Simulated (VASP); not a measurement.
# Janus WSSe monolayer and its bilayer, part 6 of 6

What are the lattice, gap and band positions of Janus WSSe monolayer, and what does a second sheet change?

VASP 6.6.1, plane waves and PAW; the level of theory is named at each step.

So far, gap on the k-mesh (eV): step 2 (relaxing the monolayer) 1.79; step 5 (the slab in a field, field -0.1) 1.79; step 6 (the slab in a field, field 0.1) 1.78; step 8 (a rigid stacking) 1.00; step 14 (relaxing the bilayer) 1.03.

## Step 15: Levels and bands of the bilayer

Level of this step: PBE with D3(BJ), no spin polarisation; plane waves and PAW (W, S, Se) (VASP).

The same static run as for one sheet shows what the neighbour does to the levels.

INCAR

```
SYSTEM = WSeS
PREC = Normal
ENCUT = 350
EDIFF = 1E-06
NELM = 120
ISMEAR = 0
SIGMA = 0.03
LREAL = .FALSE.
ALGO = Fast
GGA = PE
IVDW = 12
NBANDS = 24
LASPH = .TRUE.
LORBIT = 11
LWAVE = .FALSE.
LCHARG = .FALSE.
KPAR = 4
IDIPOL = 3
LDIPOL = .TRUE.
DIPOL = 0.5 0.5 0.499
LVHAR = .TRUE.
LVACPOTAV = .TRUE.
NEDOS = 1500
```

POSCAR

```
WSeS
1.0
    3.2152027298      0.0000000000      0.0000000000
   -1.6076013649      2.7844472423      0.0000000000
    0.0000000000      0.0000000000     26.6201258892
W S Se
2 2 2
Direct
    0.3333333300      0.6666666700      0.3795599637
    0.6666666700      0.3333333300      0.6137985126
    0.6666666700      0.3333333300      0.3216538859
    0.3333333300      0.6666666700      0.5559614814
    0.6666666700      0.3333333300      0.4440683616
    0.3333333300      0.6666666700      0.6783169348
```

KPOINTS

```
Automatic mesh
0
Gamma
12 12 1
0 0 0
```

KPOINTS_OPT

```
Line mode
14
Line-mode
Reciprocal
  0.00000000   0.00000000   0.00000000 GAMMA
  0.50000000   0.00000000   0.00000000 M

  0.50000000   0.00000000   0.00000000 M
  0.33333333   0.33333333   0.00000000 K

  0.33333333   0.33333333   0.00000000 K
  0.00000000   0.00000000   0.00000000 GAMMA
```

Potentials, in the order of the species: W, S and Se (PBE family, release 64).

Started as:

```bash
$ mpirun -np 4 vasp_std
```

The program printed:

```text
[... set-up lines as in an earlier step ...]
 entering main loop
       N       E                     dE             d eps       ncg     rms          rms(c)
DAV:   1     0.214249627146E+03    0.21425E+03   -0.11382E+04   920   0.876E+02
DAV:   2    -0.247085594623E+02   -0.23896E+03   -0.23202E+03  1312   0.213E+02
DAV:   3    -0.471400926975E+02   -0.22432E+02   -0.22259E+02  1200   0.735E+01
DAV:   4    -0.476948948730E+02   -0.55480E+00   -0.55233E+00  1256   0.132E+01
DAV:   5    -0.477122470195E+02   -0.17352E-01   -0.17343E-01  1264   0.221E+00    0.361E+01
RMM:   6    -0.455321673174E+02    0.21801E+01   -0.80437E+00  1033   0.118E+01    0.139E+01
RMM:   7    -0.452255134954E+02    0.30665E+00   -0.17837E+00  1035   0.694E+00    0.776E+00
RMM:   8    -0.452585775797E+02   -0.33064E-01   -0.83170E-01  1097   0.429E+00    0.225E+00
RMM:   9    -0.452455397141E+02    0.13038E-01   -0.16188E-01  1128   0.251E+00    0.123E+00
RMM:  10    -0.452428882434E+02    0.26515E-02   -0.37762E-02  1181   0.885E-01    0.115E+00
RMM:  11    -0.452429063746E+02   -0.18131E-04   -0.83609E-03  1269   0.409E-01    0.514E-01
RMM:  12    -0.452431157693E+02   -0.20939E-03   -0.17595E-03  1303   0.186E-01    0.252E-01
RMM:  13    -0.452429974895E+02    0.11828E-03   -0.53412E-04  1134   0.124E-01    0.242E-01
RMM:  14    -0.452430801538E+02   -0.82664E-04   -0.27331E-04  1199   0.738E-02    0.611E-02
RMM:  15    -0.452431352637E+02   -0.55110E-04   -0.60592E-05  1273   0.357E-02    0.210E-02
RMM:  16    -0.452432233834E+02   -0.88120E-04   -0.22084E-05  1172   0.202E-02    0.293E-02
RMM:  17    -0.452432638452E+02   -0.40462E-04   -0.90494E-06  1047   0.119E-02    0.217E-02
RMM:  18    -0.452433136737E+02   -0.49828E-04   -0.13731E-05  1105   0.143E-02    0.236E-02
RMM:  19    -0.452433241676E+02   -0.10494E-04   -0.21105E-06   813   0.700E-03    0.110E-02
RMM:  20    -0.452433350480E+02   -0.10880E-04   -0.14121E-06   776   0.448E-03    0.126E-03
RMM:  21    -0.452433386369E+02   -0.35889E-05   -0.69977E-07   715   0.324E-03    0.440E-03
RMM:  22    -0.452433430241E+02   -0.43872E-05   -0.19845E-07   597   0.220E-03    0.311E-03
RMM:  23    -0.452433463775E+02   -0.33534E-05   -0.11080E-07   472   0.160E-03    0.231E-03
RMM:  24    -0.452433488509E+02   -0.24733E-05   -0.15011E-07   511   0.166E-03    0.784E-04
RMM:  25    -0.452433496008E+02   -0.74992E-06   -0.55451E-08   368   0.132E-03
 [... a notice as in an earlier step ...]

   1 F= -.47573965E+02 E0= -.47573965E+02  d E =-.139725E-11
 Start KPOINTS_OPT (optional k-point list driver)
k-point batch [1-19\42]
       N       E                     dE             ncg
DAV:   1     0.995451785224E+03   -0.11283E+05      912
DAV:   2    -0.336529637399E+04   -0.43607E+04     1384
DAV:   3    -0.377611126086E+04   -0.41081E+03     1200
DAV:   4    -0.378718892823E+04   -0.11078E+02     1368
DAV:   5    -0.378746700379E+04   -0.27808E+00     1248
DAV:   6    -0.378747834055E+04   -0.11337E-01     1440
DAV:   7    -0.378747862851E+04   -0.28796E-03     1320
DAV:   8    -0.378747863304E+04   -0.45278E-05     1088
DAV:   9    -0.378747863337E+04   -0.32789E-06      872
[...]
k-point batch [39-42\42]
       N       E                     dE             ncg
DAV:   1     0.143021079050E+05    0.54486E+02      192
DAV:   2     0.134482148970E+05   -0.85389E+03      256
DAV:   3     0.133322781106E+05   -0.11594E+03      256
DAV:   4     0.133267707049E+05   -0.55074E+01      304
DAV:   5     0.133266393491E+05   -0.13136E+00      256
DAV:   6     0.133266339573E+05   -0.53918E-02      320
DAV:   7     0.133266338301E+05   -0.12722E-03      264
DAV:   8     0.133266338241E+05   -0.59965E-05      272
DAV:   9     0.133266338238E+05   -0.27018E-06      176
```

Run time: 17 s. Hardware: 4 MPI ranks of Intel Xeon 6975P-C (Granite Rapids), shared host; peak memory 1 GiB; 61 s of CPU time.

From OUTCAR (step 15):

```text
   NELECT =      36.0000    total number of electrons

 dipolmoment           0.000000      0.000000     -0.066631 electrons x Angstroem

 E-fermi :   0.2554

 k-point     1 :       0.0000    0.0000    0.0000
  band No.  band energies     occupation
    ...
     14      -1.7977      2.00000
     15      -1.1650      2.00000
     16      -1.1650      2.00000
     17      -0.5509      2.00000
     18       0.1273      2.00000
     19       2.3791      0.00000
     20       2.3792      0.00000
     21       2.6554      0.00000
     22       3.0241      0.00000
     23       3.0763      0.00000
    ...

 Edisp (eV)   -2.33062

  Total      -0.21604    -0.21604    -0.14316    -0.00000     0.00000    -0.00000
  in kB      -1.45241    -1.45241    -0.96247    -0.00000     0.00000    -0.00000
  external pressure =       -1.29 kB  Pullay stress =        0.00 kB

 POSITION                                       TOTAL-FORCE (eV/Angst)
 -----------------------------------------------------------------------------------
     -0.00000      1.85630     10.10393        -0.000000      0.000000      0.000468
      1.60760      0.92815     16.33939        -0.000000      0.000000     -0.001622
      1.60760      0.92815      8.56247         0.000000     -0.000000      0.004324
     -0.00000      1.85630     14.79976         0.000000     -0.000000      0.001945
      1.60760      0.92815     11.82116         0.000000      0.000000     -0.007934
     -0.00000      1.85630     18.05688        -0.000000      0.000000      0.002818
 -----------------------------------------------------------------------------------
    total drift:                                0.000003      0.000006      0.001303

  FREE ENERGIE OF THE ION-ELECTRON SYSTEM (eV)
  ---------------------------------------------------
  free  energy   TOTEN  =       -47.5739654137 eV

  energy  without entropy=      -47.5739654137  energy(sigma->0) =      -47.57396541

 vacuum level on the upper side and lower side of the slab         4.446         5.792

[... 8 parts as in an earlier step ...]

[... 9 further parts left out ...]
```

Numbers from this step:

* electronic cycles: 25
* Fermi energy: 0.2554 eV
* least gap on mesh and path: 1.027 eV
* least direct gap on mesh and path: 1.199 eV
* dipole moment: 0, 0, -0.06663 e·Å
* vacuum levels: 4.446, 5.792 eV
* ionisation potentials of the upper and lower face: 4.319, 5.665 eV
* electron affinities of the upper and lower face: 3.292, 4.638 eV

Electronic bands along the path, in eV, zero at the valence-band top; v1 is the highest filled band, c1 the lowest empty one:

```
          point     v4     v3     v2     v1    c1    c2    c3    c4
              Γ  -1.29  -1.29  -0.68   0.00  2.25  2.25  2.53  2.53
0.46 of the way  -1.75  -1.69  -1.39  -0.83  1.32  1.86  1.99  2.51
              M  -1.68  -1.67  -1.02  -1.02  2.01  2.29  2.65  2.96
0.54 of the way  -2.85  -2.28  -1.06  -0.41  1.65  2.27  2.58  2.72
              K  -2.98  -2.45  -0.73  -0.09  1.10  1.74  2.17  3.06
0.54 of the way  -2.02  -1.47  -1.40  -0.78  1.07  1.73  1.86  2.32
              Γ  -1.29  -1.29  -0.68   0.00  2.25  2.25  2.53  2.53
```

Of the projections kept (W, S, Se), the largest for each band there; the rest of the weight can lie on other orbitals:

| point | v4 | v3 | v2 | v1 | c1 | c2 | c3 | c4 |
| --- | --- | --- | --- | --- | --- | --- | --- | --- |
| Γ | W 0.65 | W 0.65 | W 0.67 | W 0.74 | W 0.52 | W 0.52 | Se 0.59 | Se 0.59 |
| M | W 0.72 | Se 0.50 | W 0.73 | Se 0.49 | W 0.97 | W 0.88 | W 0.97 | W 0.88 |
| K | W 0.34 | W 0.38 | W 0.83 | W 0.83 | W 0.95 | W 0.95 | W 0.75 | W 0.78 |
| Γ | W 0.65 | W 0.65 | W 0.67 | W 0.74 | W 0.52 | W 0.52 | Se 0.59 | Se 0.59 |

Zero at the Fermi level. Table of planar average of the electrostatic potential by height:

height (Å), planar average of the electrostatic potential (eV) and a bar from the least value:
```
      0.0        5.1 #############################
      0.5        5.5 ##############################
      1.0        5.5 ##############################
      1.5        5.5 ##############################
      2.0        5.5 ##############################
      2.5        5.5 ##############################
      3.0        5.5 ##############################
      3.5        5.5 ##############################
      4.0        5.5 ##############################
      4.5        5.5 ##############################
      5.0        5.5 ##############################
      5.5        5.5 ##############################
      6.0        5.5 ##############################
      6.5        5.5 ##############################
      7.0        5.2 #############################
      7.5        3.8 ###########################
      8.0       -3.5 ################
      8.5      -13.7 
      9.0       -9.8 ######
      9.5       -6.5 ###########
     10.0       -9.3 #######
     10.5       -7.9 #########
     11.0       -5.3 #############
     11.5      -10.7 #####
     12.0      -10.6 #####
     12.5       -3.2 #################
     13.0        3.0 ##########################
     13.5        3.7 ###########################
     14.0        0.8 #######################
     14.5      -10.9 #####
     15.0      -13.9 
     15.5       -6.9 ###########
     16.0       -8.9 ########
     16.5       -9.8 ######
     17.0       -6.5 ###########
     17.5       -8.9 ########
     18.0      -11.7 ###
     18.5       -8.7 ########
     19.0        0.9 #######################
     19.5        3.4 ###########################
     20.0        4.0 ############################
     20.5        4.2 ############################
     21.0        4.2 ############################
     21.5        4.2 ############################
     22.0        4.2 ############################
     22.5        4.2 ############################
     23.0        4.2 ############################
     23.5        4.2 ############################
     24.0        4.2 ############################
     24.5        4.2 ############################
     25.0        4.2 ############################
     25.5        4.2 ############################
     26.0        4.2 ############################
     26.5        4.8 #############################
```

Density of states in the PAW spheres, an atom over height of the layer and energy from the Fermi level.

Ten even steps from '_' (0.00 states/eV) to '@' (1.41 states/eV), each cell a mean:
```
____________
____________
__==________
::@@::__..__
..**....**__
..==--::@@..
--##**..++::
--====::++==
--**::--**++
::==..--==--
==##----**::
::==::--**::
--++::--**--
--**--::--::
..::..--**--
::++::--++--
::++--..::..
..--..--**--
__....::==::
______..::..
____________
____________
```
Columns: height of the layer (Å) from 8.6 to 18.1 (not evenly spaced); rows upwards: energy from the Fermi level (eV) from -7.9 to 0.5.

The map of layer states is cut here 0.5 eV above the Fermi level, so it leaves out the states above that.

The vacuum level lies 4.32 eV above the highest filled level at the upper face; the two faces differ by 1.35 eV, the step that the slab's dipole of -0.067 e·Å makes.

VASP counts the dipole in electrons times Å, so a positive number points the physical dipole along −c.

The program found no field-free point at its default tolerance, but its printed level agrees with the flat part of the planar average.

## Step 16: Putting the energies together

This step: monolayer and bilayer, PBE + D3(BJ); plane waves and PAW (VASP 6.6.1).

Derived from the runs above.

This step gave:

```
polarisability per area of the slab or monolayer : 0.4260 Å
gap with spin orbit                              : 1.450 eV
binding energy                                   : -34.82 meV/Å²
interlayer gap                                   : 2.979 Å
bilayer gap                                      : 1.027 eV
bilayer level below vacuum                       : 4.319 eV
lattice a                                        : 3.215 Å
lattice b                                        : 3.215 Å
thickness                                        : 3.260 Å
monolayer gap                                    : 1.788 eV
ionisation potential at the upper face           : 5.022 eV
```

VASP counts both for electrons: a positive EFIELD is a field along -c, and a positive dipole, in electrons times A, points along -c. Field, by row:

```csv
EFIELD (eV/Å),dipole along z of the monolayer (e Å),energy change of the monolayer (eV)
-0.1,-0.06209,-0.004886
0,-0.0356,0
0.1,-0.009115,0.002233
```

Rigid sheets, 3.1 Å apart. Stackings, by row:

```
                              stacking  energy above the lowest (meV/Å²)
turned by 180 degrees, shift 0.00 0.00                                 0
     same orientation, shift 0.67 0.33                            0.1358
     same orientation, shift 0.33 0.67                            0.9052
turned by 180 degrees, shift 0.67 0.33                             2.733
turned by 180 degrees, shift 0.33 0.67                             18.96
     same orientation, shift 0.00 0.00                             20.96
```

The polarisability is the slope of the dipole against the field, as a volume for each unit of area.

## Step 17: What came out

```json
{"lattice a": "3.22 Å", "monolayer gap": "1.79 eV", "gap with spin orbit": "1.45 eV", "binding energy": "-34.8 meV/Å²", "interlayer gap": "2.98 Å", "bilayer gap": "1.03 eV", "polarisability per area of the slab or monolayer": "0.426 Å"}
```

In words: The monolayer relaxes to a = 3.215 Å and has a gap of 1.79 eV (1.45 eV with spin-orbit coupling). The ionisation potential is 5.02 eV at the upper face and 5.74 eV at the lower. Of 6 rigid stackings the lowest has the upper sheet turned by 180 degrees and shifted by (0.00, 0.00) in cell vectors, and the highest lies 21.0 meV/Å² above it. Relaxed, the sheets lie 2.98 Å apart and bind by 34.8 meV/Å². The next stacking lies close, and only the lowest was relaxed, so the order could change. The second sheet narrows the gap, to 1.03 eV. All runs are without spin polarisation. Both sheets point the same way up; pairs with like faces together were not tried. The bilayer keeps the monolayer's lattice, and only high-symmetry stackings were tried. Semilocal gaps are too small. Levels against the vacuum, binding and the bilayer's gap are without spin-orbit coupling.

[Lines on the potential files, build, host, timing and source positions are cut from VASP's logs without a mark.]

[Logs are printed without paths, hosts, clocks, repeated set-up lines and the standing remarks that a program may print on its own settings, such as how far it seeks lower states.]

[Hosts, paths, dates, database ids (printed as entryN), source tags and the programs' standing remarks are cut or masked in the printed files.]

[Runs that stopped without an error message from VASP are left out.]

[In band tables of VASP the shares of atoms and orbitals are scaled to a sum of 1 inside the atoms' spheres.]
